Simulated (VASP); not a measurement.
Runs of VASP 6.6.1 on Ga2SbAs. The structure is trigonal, space group R3m (No. 160). The conventional cell has a = 4.238 Å, b = 4.238 Å, c = 20.728 Å, α = 90.00°, β = 90.00°, γ = 120.00°. Around As (site symmetry 3m) lie 4 Ga at 2.49 to 2.56 Å. Sb (site symmetry 3m) is surrounded by 4 Ga at 2.63 to 2.69 Å. Ga (site symmetry 3m) is surrounded by 3 As at 2.56 Å and 1 Sb at 2.69 Å. Around Ga (site symmetry 3m) lie 1 As at 2.49 Å and 3 Sb at 2.63 Å. The cell was built by a generator and needn't be a form met in nature.

```csv
task,level,cell,k mesh,cutoff (eV),gap on the mesh (eV),pressure (GPa),largest force (eV/Å)
single point,PBE,"R3m, 26.87 Å³/atom",6 × 6 × 6,520,none,0.1,-
single point,r2SCAN,"R3m, 25.81 Å³/atom",8 × 8 × 8,520,none,0.0,(a)
single point,PBE,"R3m, 25.81 Å³/atom",8 × 8 × 8,520,none,2.4,0.06
relaxation of cell and atoms,PBE,relaxed,6 × 6 × 6,600,none,0.0,-
```

Alike in all rows: potentials or basis VASP PAW PBE potentials, release 64 (As, Sb, Ga_d); no spin polarisation; smearing fermi-dirac 0.02 eV.

Estimate the missing entries.

(a) 0.01.

Caveats: the PAW data sets were made with another functional, which shifts forces and pressure a little (some runs).

A k mesh can miss the band edges, and the runs leave out spin-orbit coupling on As, Ga, Sb.

A gap of «none» marks a metal or a gap under the smearing width.

Wall time of the runs with 4 atoms in the input: PBE single point (2 runs), 2.2 to 3.9 min each; PBE cell relaxation, 12 min; r2SCAN single point, 13 min. They ran on one MPI rank of Intel Xeon 6975P-C (Granite Rapids). Launch command: `mpirun -np 1 vasp_std > vasp.out`. The times give a sense of scale, and aren't a controlled comparison. The hosts were shared with other jobs.
